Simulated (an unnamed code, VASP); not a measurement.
This is a calculation of Nb2B for the unnamed code.

File input.yaml:

```yaml
crystal:
  lattice:
    - [4.4076, 0.044076, 0.0]
    - [-2.165629, 3.795062, 0.0]
    - [0.0, 0.0, 2.66855]
  atoms:
    - { symbol: Nb, position: [0.33333, 0.66667, 0.5] }
    - { symbol: Nb, position: [0.66667, 0.33333, 0.5] }
    - { symbol: B, position: [0.0, 0.0, 0.0] }
hamiltonian:
  xc: pbe
  pseudopotentials: { kind: paw }
kpoints:
  mp_grid: { grid: [7, 7, 10] }
scf:
  occupations: { method: fermi_dirac, width: 0.05 }
output:
  forces: true
  stress: true
  eigenvalues: true
relax:
  f_tol: 0.01
  max_steps: 40
```

Potentials or basis: unnamed-code PAW.

Command:

```sh
$ dft run input.yaml --threads 2 --pin off --max-ram 5632MiB --backend cpu --events-out ev --progress --plain --runs-dir out
```

Translate it to VASP 6.6.1. Potentials there: VASP PAW PBE potentials, release 64 (Nb_sv, B).

As run (the cutoff follows the program's own potentials):

Contents of INCAR:

```
SYSTEM = Nb2B
  PREC = Accurate
  ENCUT = 520
  EDIFF = 1E-6
  ISMEAR = -1
  SIGMA = 0.05
  LREAL = .FALSE.
  LASPH = .TRUE.
  NELM = 80
  ALGO = Normal
  ISIF = 2
  LWAVE = .FALSE.
  LCHARG = .FALSE.
  GGA = PE
  IBRION = 2
  NSW = 40
  EDIFFG = -0.005
```

The input KPOINTS:

```
regular mesh
0
G
  7 7 10
  0 0 0
```

The input POSCAR:

```
Nb2B
1.0
    4.4076000000      0.0440760000      0.0000000000
   -2.1656290000      3.7950620000      0.0000000000
    0.0000000000      0.0000000000      2.6685500000
Nb B
2 1
Direct
    0.3333300000      0.6666700000      0.5000000000
    0.6666700000      0.3333300000      0.5000000000
    0.0000000000      0.0000000000      0.0000000000
```

Potentials or basis: VASP PAW PBE potentials, release 64 (Nb_sv, B).

The run is started by

```console
$ cat potpaw_PBE.64/Nb_sv/POTCAR potpaw_PBE.64/B/POTCAR > POTCAR
$ mpirun -np 1 vasp_std > vasp.out
```

Both were run:

|  | VASP | unnamed code | unnamed code less VASP |
| --- | --- | --- | --- |
| gap on the k mesh at the Fermi level, each at its own relaxed structure (eV) | none | none | - |
| energy change over the relaxation (meV/atom) | -2 | -2 | 0.0 |

A gap of «none» marks a metal or a gap that the smearing closes.

Time and hardware:

|  | unnamed code | VASP |
| --- | --- | --- |
| wall time | 11 s | not given |
| run on | 2 threads | 1 core |
| processor | Arm Neoverse V1 | Intel Xeon 6975P-C (Granite Rapids) |
| launch command | `dft run input.yaml --threads 2 --pin off --max-ram 5632MiB --backend cpu --events-out ev --progress --plain --runs-dir out` | `mpirun -np 1 vasp_std > vasp.out` |

Each time is that of a single run on a shared host, so it is rough. The unnamed code's time covers its whole relaxation, of 3 steps. The unnamed code was a development build. These times show the scale of the cost.
